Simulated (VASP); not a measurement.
OSZICAR of a VASP run on ZnF2 (rutile):

### OSZICAR
```
...
DAV:   4    -0.702070307760E+02   -0.12474E+01   -0.12463E+01  1705   0.294E+01
DAV:   5    -0.702168794777E+02   -0.98487E-02   -0.98483E-02  1719   0.253E+00    0.141E+01
DAV:   6    -0.584715145693E+02    0.11745E+02   -0.34585E+00  2027   0.443E+01    0.952E+00
DAV:   7    -0.559814449403E+02    0.24901E+01   -0.51110E+00  2084   0.262E+01    0.468E+00
DAV:   8    -0.651705719970E+02   -0.91891E+01   -0.34201E+00  2214   0.444E+01    0.141E+00
DAV:   9    -0.550053939796E+02    0.10165E+02   -0.16509E+00  2115   0.376E+01    0.997E-01
DAV:  10    -0.560843050687E+02   -0.10789E+01   -0.10766E+00  1510   0.102E+01    0.108E+00
DAV:  11    -0.560780436203E+02    0.62614E-02   -0.41152E-02  1705   0.182E+00    0.113E+00
DAV:  12    -0.560705004003E+02    0.75432E-02   -0.19516E-03  2471   0.109E+00    0.933E-01
DAV:  13    -0.561726169036E+02   -0.10212E+00   -0.59190E-02  1504   0.510E+00    0.659E-01
DAV:  14    -0.561609457747E+02    0.11671E-01   -0.28369E-02  2276   0.440E+00    0.734E-01
DAV:  15    -0.561912971279E+02   -0.30351E-01   -0.17842E-02  1488   0.129E+00    0.777E-01
DAV:  16    -0.561938125111E+02   -0.25154E-02   -0.16831E-03  1644   0.102E+00    0.603E-01
DAV:  17    -0.561935169072E+02    0.29560E-03   -0.62739E-04  1698   0.809E-01    0.475E-01
DAV:  18    -0.561939225765E+02   -0.40567E-03   -0.59391E-04  2038   0.503E-01    0.378E-01
DAV:  19    -0.561942011540E+02   -0.27858E-03   -0.35691E-04  1718   0.256E-01    0.284E-01
DAV:  20    -0.561941521630E+02    0.48991E-04   -0.14866E-04  2062   0.413E-01    0.195E-01
DAV:  21    -0.561941614181E+02   -0.92550E-05   -0.13931E-04  1932   0.388E-01    0.127E-01
DAV:  22    -0.561941740117E+02   -0.12594E-04   -0.77346E-05  2153   0.107E-01    0.986E-02
DAV:  23    -0.561941695885E+02    0.44233E-05   -0.14859E-05  1526   0.129E-01    0.662E-02
DAV:  24    -0.561941856676E+02   -0.16079E-04   -0.21728E-05  2127   0.158E-01    0.271E-02
DAV:  25    -0.561941909108E+02   -0.52432E-05   -0.15062E-05  2237   0.693E-02    0.101E-02
DAV:  26    -0.561941881821E+02    0.27287E-05   -0.24296E-06  1126   0.316E-02    0.133E-02
DAV:  27    -0.561941921541E+02   -0.39720E-05   -0.10125E-06   786   0.303E-02    0.642E-03
DAV:  28    -0.561941923565E+02   -0.20239E-06   -0.33047E-07   856   0.179E-02
   1 F= -.56194192E+02 E0= -.56194192E+02  d E =-.561942E+02
       N       E                     dE             d eps       ncg     rms          rms(c)
DAV:   1    -0.564136658688E+02   -0.21947E+00   -0.37427E+00  1798   0.277E+01    0.358E+00
DAV:   2    -0.562237978535E+02    0.18987E+00   -0.68654E-01  1649   0.975E+00    0.113E+00
DAV:   3    -0.562030382281E+02    0.20760E-01   -0.32812E-02  1936   0.454E+00    0.582E-01
DAV:   4    -0.561852991925E+02    0.17739E-01   -0.12610E-02  2148   0.247E+00    0.840E-02
DAV:   5    -0.561889188006E+02   -0.36196E-02   -0.19811E-02  1495   0.140E+00    0.886E-02
DAV:   6    -0.562021868962E+02   -0.13268E-01   -0.32804E-03  1488   0.600E-01    0.355E-02
DAV:   7    -0.562026968521E+02   -0.50996E-03   -0.25321E-04  1628   0.172E-01    0.871E-03
DAV:   8    -0.562027179800E+02   -0.21128E-04   -0.13517E-04  1488   0.144E-01    0.827E-03
DAV:   9    -0.562027791022E+02   -0.61122E-04   -0.62391E-05  1616   0.122E-01    0.421E-03
DAV:  10    -0.562027779111E+02    0.11911E-05   -0.12862E-05  1502   0.429E-02    0.127E-03
DAV:  11    -0.562027761036E+02    0.18075E-05   -0.61727E-07  1045   0.152E-02    0.672E-04
DAV:  12    -0.562027752881E+02    0.81555E-06   -0.15993E-07   786   0.675E-03
   2 F= -.56202775E+02 E0= -.56202775E+02  d E =-.858293E-02
       N       E                     dE             d eps       ncg     rms          rms(c)
DAV:   1    -0.562060632100E+02   -0.32871E-02   -0.53936E-02  1776   0.335E+00    0.426E-01
DAV:   2    -0.562029744286E+02    0.30888E-02   -0.97287E-03  1651   0.118E+00    0.136E-01
DAV:   3    -0.562027500541E+02    0.22437E-03   -0.47370E-04  1891   0.566E-01    0.708E-02
DAV:   4    -0.562025639196E+02    0.18613E-03   -0.24448E-04  2087   0.312E-01    0.105E-02
DAV:   5    -0.562027664501E+02   -0.20253E-03   -0.35082E-04  1488   0.200E-01    0.984E-03
DAV:   6    -0.562028608351E+02   -0.94385E-04   -0.36263E-05  1488   0.625E-02    0.318E-03
DAV:   7    -0.562028580205E+02    0.28147E-05   -0.20799E-06  1088   0.159E-02    0.103E-03
DAV:   8    -0.562028571537E+02    0.86676E-06   -0.17984E-06   912   0.214E-02
   3 F= -.56202857E+02 E0= -.56202857E+02  d E =-.866480E-02
       N       E                     dE             d eps       ncg     rms          rms(c)
DAV:   1    -0.562043903718E+02   -0.15324E-02   -0.26707E-02  1784   0.235E+00    0.300E-01
DAV:   2    -0.562027654125E+02    0.16250E-02   -0.48227E-03  1665   0.827E-01    0.958E-02
DAV:   3    -0.562026561538E+02    0.10926E-03   -0.22968E-04  1906   0.396E-01    0.498E-02
DAV:   4    -0.562025995006E+02    0.56653E-04   -0.11392E-04  2095   0.220E-01    0.737E-03
DAV:   5    -0.562026941111E+02   -0.94611E-04   -0.16680E-04  1488   0.139E-01    0.700E-03
DAV:   6    -0.562027393004E+02   -0.45189E-04   -0.18551E-05  1488   0.441E-02    0.211E-03
DAV:   7    -0.562027367941E+02    0.25062E-05   -0.94521E-07  1003   0.112E-02    0.711E-04
DAV:   8    -0.562027359898E+02    0.80438E-06   -0.82633E-07   912   0.150E-02
   4 F= -.56202736E+02 E0= -.56202736E+02  d E =-.854363E-02
       N       E                     dE             d eps       ncg     rms          rms(c)
DAV:   1    -0.562027908883E+02   -0.54094E-04   -0.96885E-04  1784   0.454E-01    0.568E-02
DAV:   2    -0.562027963478E+02   -0.54594E-05   -0.17418E-04  1615   0.157E-01    0.181E-02
DAV:   3    -0.562027888047E+02    0.75430E-05   -0.88440E-06  1821   0.757E-02    0.944E-03
DAV:   4    -0.562027679672E+02    0.20838E-04   -0.38383E-06  1303   0.427E-02    0.203E-03
DAV:   5    -0.562027619586E+02    0.60086E-05   -0.87227E-06  1488   0.368E-02    0.166E-03
DAV:   6    -0.562027688133E+02   -0.68547E-05   -0.19248E-06  1104   0.154E-02    0.333E-04
DAV:   7    -0.562027693654E+02   -0.55212E-06   -0.90770E-08   744   0.377E-03
   5 F= -.56202769E+02 E0= -.56202769E+02  d E =-.857701E-02
       N       E                     dE             d eps       ncg     rms          rms(c)
DAV:   1    -0.562030020545E+02   -0.23324E-03   -0.43955E-03  1784   0.953E-01    0.122E-01
DAV:   2    -0.562028943821E+02    0.10767E-03   -0.79692E-04  1643   0.337E-01    0.388E-02
DAV:   3    -0.562028669691E+02    0.27413E-04   -0.39057E-05  1900   0.161E-01    0.202E-02
DAV:   4    -0.562028120256E+02    0.54944E-04   -0.20168E-05  2071   0.899E-02    0.299E-03
DAV:   5    -0.562028124573E+02   -0.43164E-06   -0.29561E-05  1488   0.584E-02    0.286E-03
DAV:   6    -0.562028240048E+02   -0.11548E-04   -0.34183E-06  1192   0.194E-02    0.934E-04
DAV:   7    -0.562028255319E+02   -0.15271E-05   -0.22507E-07   765   0.549E-03    0.328E-04
DAV:   8    -0.562028258495E+02   -0.31756E-06   -0.13360E-07   856   0.735E-03
   6 F= -.56202826E+02 E0= -.56202826E+02  d E =-.863349E-02
       N       E                     dE             d eps       ncg     rms          rms(c)
DAV:   1    -0.562029008642E+02   -0.75332E-04   -0.12163E-03  1784   0.504E-01    0.639E-02
DAV:   2    -0.562027821769E+02    0.11869E-03   -0.21915E-04  1636   0.175E-01    0.203E-02
DAV:   3    -0.562027800672E+02    0.21097E-05   -0.10803E-05  1884   0.846E-02    0.106E-02
DAV:   4    -0.562027906665E+02   -0.10599E-04   -0.44680E-06  1471   0.474E-02    0.221E-03
DAV:   5    -0.562027987194E+02   -0.80528E-05   -0.98633E-06  1488   0.385E-02    0.178E-03
DAV:   6    -0.562028014822E+02   -0.27628E-05   -0.20299E-06  1104   0.155E-02    0.387E-04
DAV:   7    -0.562028008582E+02    0.62401E-06   -0.91349E-08   744   0.361E-03
   7 F= -.56202801E+02 E0= -.56202801E+02  d E =-.860850E-02
       N       E                     dE             d eps       ncg     rms          rms(c)
DAV:   1    -0.562036685702E+02   -0.86709E-03   -0.53988E-02  1523   0.201E+00    0.224E-01
DAV:   2    -0.562032406276E+02    0.42794E-03   -0.30885E-03  1699   0.646E-01    0.115E-01
DAV:   3    -0.562030730486E+02    0.16758E-03   -0.26706E-04  1940   0.230E-01    0.454E-02
DAV:   4    -0.562029660112E+02    0.10704E-03   -0.21674E-04  1728   0.196E-01    0.634E-03
DAV:   5    -0.562030373487E+02   -0.71337E-04   -0.18353E-04  1488   0.155E-01    0.660E-03
DAV:   6    -0.562030842500E+02   -0.46901E-04   -0.25721E-05  1488   0.558E-02    0.293E-03
DAV:   7    -0.562030737544E+02    0.10496E-04   -0.82778E-06  1516   0.318E-02    0.147E-03
DAV:   8    -0.562030833889E+02   -0.96345E-05   -0.52417E-06  1480   0.249E-02    0.657E-04
DAV:   9    -0.562030842151E+02   -0.82622E-06   -0.15549E-07   975   0.467E-03
   8 F= -.56203084E+02 E0= -.56203084E+02  d E =-.283357E-03
       N       E                     dE             d eps       ncg     rms          rms(c)
DAV:   1    -0.562033432133E+02   -0.25982E-03   -0.14663E-02  1530   0.105E+00    0.117E-01
DAV:   2    -0.562032549798E+02    0.88233E-04   -0.83987E-04  1706   0.339E-01    0.600E-02
DAV:   3    -0.562031980958E+02    0.56884E-04   -0.71901E-05  1947   0.120E-01    0.237E-02
DAV:   4    -0.562031585217E+02    0.39574E-04   -0.58584E-05  1736   0.102E-01    0.328E-03
DAV:   5    -0.562031759791E+02   -0.17457E-04   -0.49505E-05  1488   0.807E-02    0.342E-03
DAV:   6    -0.562031898538E+02   -0.13875E-04   -0.69636E-06  1488   0.291E-02    0.151E-03
DAV:   7    -0.562031868029E+02    0.30510E-05   -0.21567E-06   982   0.164E-02    0.738E-04
DAV:   8    -0.562031892044E+02   -0.24015E-05   -0.12604E-06   912   0.116E-02    0.435E-04
DAV:   9    -0.562031896223E+02   -0.41790E-06   -0.86162E-08   744   0.409E-03
   9 F= -.56203190E+02 E0= -.56203190E+02  d E =-.388764E-03
```

Problem. Which electronic solver shows in the log?

Solution. It is blocked Davidson (ALGO = Normal, or the opening steps of other solvers). The INCAR had ALGO = Normal.

Problem. Can the final energy be trusted as converged?

Solution. Self-consistency was reached. It stopped with EDIFF = 1E-6, NELM = 100, NSW = 60 and EDIFFG = -0.02 after 9 ionic steps (SCAN meta-GGA, plane waves, VASP's PBE PAW potentials (set 64)).

The compound is ZnF2 in the rutile structure. This run relaxes it. Symmetry was kept, so distortions that lower it aren't found. The start is the result of an earlier pass.
